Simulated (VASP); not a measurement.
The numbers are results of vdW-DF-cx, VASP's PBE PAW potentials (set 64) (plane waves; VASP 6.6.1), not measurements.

VASP ran on this input.

### INCAR
```
SYSTEM = TiSe2
PREC = Accurate; ENCUT = 520; LREAL = .FALSE.
LASPH = .TRUE.
EDIFF = 1E-7; NELM = 100; ALGO = Normal
LMAXMIX = 4
ISMEAR = 1; SIGMA = 0.1
GGA = CX; LUSE_VDW = .TRUE.; AGGAC = 0.0
IBRION = 2; NSW = 30; ISIF = 4
EDIFFG = -0.01
LWAVE = .FALSE.; LCHARG = .FALSE.
```

**KPOINTS**
```
Automatic mesh
0
Gamma
10 10 5
0 0 0
```

POSCAR:
```
TiSe2
1
    1.7641326101    -3.0555673805     0.0000000000
    1.7641326101     3.0555673805     0.0000000000
    0.0000000000     0.0000000000     5.9772815091
Ti Se
1 2
Direct
  0.0000000000   0.0000000000   1.0000000000
  0.3333330000   0.6666670000   0.2617730474
  0.6666670000   0.3333330000   0.7382269526
```

POTCAR, in this order: Ti_sv Se (PBE.64 set). Program: vasp_std.

What VASP printed:

**OSZICAR**
```
       N       E                     dE             d eps       ncg     rms          rms(c)
DAV:   1     0.204416858377E+03    0.20442E+03   -0.11636E+04  1856   0.147E+03
DAV:   2     0.464956987181E+01   -0.19977E+03   -0.19776E+03  2048   0.366E+02
DAV:   3    -0.151868422042E+02   -0.19836E+02   -0.19099E+02  2928   0.102E+02
DAV:   4    -0.157042709354E+02   -0.51743E+00   -0.51725E+00  2248   0.175E+01
DAV:   5    -0.157265172049E+02   -0.22246E-01   -0.22244E-01  3000   0.300E+00    0.125E+01
DAV:   6    -0.145176907641E+02    0.12088E+01   -0.51037E+01  2528   0.495E+01    0.122E+01
DAV:   7    -0.129641651868E+02    0.15535E+01   -0.35300E+01  2624   0.375E+01    0.507E+00
DAV:   8    -0.126654914609E+02    0.29867E+00   -0.43445E+00  2328   0.152E+01    0.202E+00
DAV:   9    -0.126209609788E+02    0.44530E-01   -0.36814E-01  2336   0.449E+00    0.514E-01
DAV:  10    -0.126216056475E+02   -0.64467E-03   -0.33468E-02  2344   0.141E+00    0.251E-01
DAV:  11    -0.126219674363E+02   -0.36179E-03   -0.21620E-02  2616   0.938E-01    0.200E-01
DAV:  12    -0.126212444879E+02    0.72295E-03   -0.42703E-03  2520   0.429E-01    0.398E-02
DAV:  13    -0.126212490385E+02   -0.45506E-05   -0.61134E-05  2144   0.648E-02    0.257E-02
DAV:  14    -0.126212381593E+02    0.10879E-04   -0.70441E-05  2904   0.522E-02    0.465E-03
DAV:  15    -0.126212384261E+02   -0.26686E-06   -0.19225E-06  1896   0.112E-02    0.213E-03
DAV:  16    -0.126212384543E+02   -0.28178E-07   -0.62693E-07  2080   0.519E-03
   1 F= -.12621238E+02 E0= -.12621432E+02  d E =-.126212E+02
       N       E                     dE             d eps       ncg     rms          rms(c)
DAV:   1    -0.126255999410E+02   -0.43615E-02   -0.32552E-01  1856   0.334E+00    0.223E-01
DAV:   2    -0.126267007991E+02   -0.11009E-02   -0.13628E-02  2008   0.695E-01    0.119E-01
DAV:   3    -0.126266812816E+02    0.19517E-04   -0.19341E-04  2696   0.107E-01    0.782E-02
DAV:   4    -0.126266750390E+02    0.62426E-05   -0.16889E-04  2296   0.847E-02    0.292E-02
DAV:   5    -0.126266665068E+02    0.85322E-05   -0.10553E-04  2456   0.714E-02    0.677E-03
DAV:   6    -0.126266665083E+02   -0.14602E-08   -0.43027E-06  2176   0.178E-02    0.381E-03
DAV:   7    -0.126266666274E+02   -0.11908E-06   -0.55681E-07  2072   0.509E-03    0.155E-03
DAV:   8    -0.126266666690E+02   -0.41622E-07   -0.66362E-08  1048   0.211E-03
   2 F= -.12626667E+02 E0= -.12626886E+02  d E =-.542821E-02
       N       E                     dE             d eps       ncg     rms          rms(c)
DAV:   1    -0.126272617019E+02   -0.59507E-03   -0.13764E-01  1856   0.217E+00    0.144E-01
DAV:   2    -0.126277238008E+02   -0.46210E-03   -0.57707E-03  2008   0.454E-01    0.786E-02
DAV:   3    -0.126277163243E+02    0.74765E-05   -0.88853E-05  2768   0.729E-02    0.509E-02
DAV:   4    -0.126277173604E+02   -0.10360E-05   -0.10895E-04  2384   0.673E-02    0.277E-02
DAV:   5    -0.126277104596E+02    0.69008E-05   -0.70453E-05  2528   0.597E-02    0.398E-03
DAV:   6    -0.126277105952E+02   -0.13566E-06   -0.18531E-06  2256   0.122E-02    0.238E-03
DAV:   7    -0.126277106886E+02   -0.93333E-07   -0.22148E-07  1408   0.328E-03
   3 F= -.12627711E+02 E0= -.12627908E+02  d E =-.647223E-02
       N       E                     dE             d eps       ncg     rms          rms(c)
DAV:   1    -0.126315277210E+02   -0.38171E-02   -0.17822E-01  1856   0.460E+00    0.363E-01
DAV:   2    -0.126306117198E+02    0.91600E-03   -0.33506E-02  2072   0.133E+00    0.311E-01
DAV:   3    -0.126292892995E+02    0.13224E-02   -0.13844E-02  2504   0.836E-01    0.135E-01
DAV:   4    -0.126288853891E+02    0.40391E-03   -0.17361E-03  2296   0.280E-01    0.313E-02
DAV:   5    -0.126288810093E+02    0.43798E-05   -0.81450E-05  2008   0.744E-02    0.102E-02
DAV:   6    -0.126288807723E+02    0.23699E-06   -0.59902E-06  2544   0.190E-02    0.394E-03
DAV:   7    -0.126288808750E+02   -0.10272E-06   -0.76812E-07  2160   0.774E-03    0.132E-03
DAV:   8    -0.126288809447E+02   -0.69649E-07   -0.11128E-07  1168   0.309E-03
   4 F= -.12628881E+02 E0= -.12629115E+02  d E =-.117026E-02
       N       E                     dE             d eps       ncg     rms          rms(c)
DAV:   1    -0.126344605945E+02   -0.55797E-02   -0.33609E-01  1856   0.632E+00    0.500E-01
DAV:   2    -0.126327487935E+02    0.17118E-02   -0.64269E-02  2088   0.183E+00    0.433E-01
DAV:   3    -0.126302034939E+02    0.25453E-02   -0.26565E-02  2528   0.116E+00    0.185E-01
DAV:   4    -0.126294342153E+02    0.76928E-03   -0.32897E-03  2280   0.384E-01    0.434E-02
DAV:   5    -0.126294257623E+02    0.84530E-05   -0.15327E-04  2032   0.102E-01    0.138E-02
DAV:   6    -0.126294252786E+02    0.48371E-06   -0.11385E-05  2544   0.258E-02    0.542E-03
DAV:   7    -0.126294254484E+02   -0.16975E-06   -0.14671E-06  2160   0.106E-02    0.183E-03
DAV:   8    -0.126294255604E+02   -0.11199E-06   -0.22359E-07  1680   0.428E-03    0.704E-04
DAV:   9    -0.126294255717E+02   -0.11345E-07   -0.17592E-08   976   0.116E-03
   5 F= -.12629426E+02 E0= -.12629694E+02  d E =-.171488E-02
```

OUTCAR:
```
------------------------ aborting loop because EDIFF is reached ----------------------------------------
  FORCE on cell =-STRESS in cart. coord.  units (eV):
  Direction    XX          YY          ZZ          XY          YZ          ZX
  --------------------------------------------------------------------------------------
  Total       -0.3768580     -0.3768580     -0.3895625      0.0000000      0.0000000      0.0000000
  in kB       -9.3698251     -9.3698255     -9.6856973      0.0000000      0.0000000      0.0000000
  external PRESSURE =      -9.4751160 kB  Pullay stress =       0.0000000 kB
  volume of cell :       64.44
      direct lattice vectors                 reciprocal lattice vectors
     1.757288234 -3.043712565 -0.000000000     0.284529305 -0.164273068  0.000000000
     1.757288234  3.043712565  0.000000000     0.284529305  0.164273068  0.000000000
    -0.000000000  0.000000000  6.023933444    -0.000000000 -0.000000000  0.166004490
  FREE ENERGIE OF THE ION-ELECTRON SYSTEM (eV)
  ---------------------------------------------------
  free  energy   TOTEN  =       -12.6294255717 eV

  energy  without entropy=      -12.6302320831  energy(sigma->0) =      -12.62969441

 reached required accuracy - stopping structural energy minimisation
```
(Selected blocks of OUTCAR.)

File CONTCAR:
```
TiSe2
   1.00000000000000
     1.7572882337697386   -3.0437125648170720   -0.0000000000000000
     1.7572882337697386    3.0437125648170720    0.0000000000000000
    -0.0000000000000000    0.0000000000000000    6.0239334443304076
  Ti              Se
     1     2
Direct
     0.0000000000000000    0.0000000000000000    0.0000000000000000
     0.3333330000000032    0.6666669999999968    0.2567001082776214
     0.6666669999999968    0.3333330000000032    0.7432998917223785
```

OUTCAR:
```
 val. band max:        4.6758228047   @ k =   0.0000   0.1000   0.2000

 cond. band min:       4.7809476782   @ k =   0.0000   0.4000   0.2000


 Fermi energy:         4.7752072477

 k-point     1 :       0.0000    0.0000    0.0000
  band No.  band energies     occupation
      1     -52.5750      2.00000
      2     -28.9325      2.00000
      3     -28.9187      2.00000
      4     -28.9187      2.00000
      5      -9.1872      2.00000
      6      -7.7706      2.00000
      7      -0.6062      2.00000
      8       2.5444      2.00000
      9       2.5444      2.00000
     10       4.9479     -0.03481
     11       5.2609     -0.00000
     12       5.2609     -0.00000
     13       5.3391     -0.00000
     14       5.3391     -0.00000
     15       5.3933     -0.00000
     16       8.1119      0.00000

 k-point     2 :       0.1000    0.0000    0.0000
  band No.  band energies     occupation
      1     -52.5742      2.00000
      2     -28.9305      2.00000
      3     -28.9278      2.00000
      4     -28.9208      2.00000
      5      -9.0775      2.00000
      6      -7.7311      2.00000
      7      -0.4600      2.00000
      8       2.2808      2.00000
      9       2.5736      2.00000
     10       4.1964      2.00000
     11       4.6501      2.07070
     12       4.9086     -0.06776
     13       5.3032     -0.00000
     14       5.7831     -0.00000
     15       5.8544     -0.00000
     16       7.8275      0.00000

 k-point     3 :       0.2000    0.0000    0.0000
  band No.  band energies     occupation
      1     -52.5721      2.00000
      2     -28.9515      2.00000
      3     -28.9261      2.00000
      4     -28.9253      2.00000
      5      -8.7682      2.00000
      6      -7.6273      2.00000
      7      -0.0402      2.00000
      8       1.7183      2.00000
      9       2.6307      2.00000
     10       2.6867      2.00000
     11       4.0719      2.00000
     12       4.4302      2.00001
     13       5.1661     -0.00000
...
```

The compound is TiSe2 in the 1T layered structure. This cell is one point of a volume scan, at 1.03 of the reference volume. Symmetry was kept, so distortions that lower it aren't found.
